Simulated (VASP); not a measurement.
The cell holds one MoSe₂ (2H layered) bilayer, with vacuum along c. Ionisation potential and electron affinity count from the cell's own band edges, surface states included.

Given:

```yaml
crystal:
  lattice:
    - [3.32250, 0.00000, 0.00000]
    - [-1.66125, 2.87737, 0.00000]
    - [0.00000, 0.00000, 27.09649]
  atoms:
    - { symbol: Mo, position: [0.66667, 0.33333, 0.37452] }
    - { symbol: Mo, position: [0.33333, 0.66667, 0.62548] }
    - { symbol: Se, position: [0.33333, 0.66667, 0.43565] }
    - { symbol: Se, position: [0.33333, 0.66667, 0.31343] }
    - { symbol: Se, position: [0.66667, 0.33333, 0.68657] }
    - { symbol: Se, position: [0.66667, 0.33333, 0.56435] }
```

All values below come from r2SCAN meta-GGA, VASP's PBE PAW potentials (set 64) (plane waves; VASP). Settings: 400 eV cut-off, 12×12×1 Γ-centred mesh, Gaussian smearing of 0.050 eV, potentials Mo_sv Se.

### Question
Predict its energy to cut it from the bulk, per area, ionisation potential, electron affinity, band gap (on the k-mesh).

### Answer

| Property | Value |
|---|---|
| energy to cut it from the bulk, per area | 4.5 meV/Å² |
| ionisation potential | 5.43 eV |
| electron affinity | 4.05 eV |
| band gap (on the k-mesh) | 1.37 eV |

The cell is a sheet with vacuum, built from MoSe2 (2H layered).
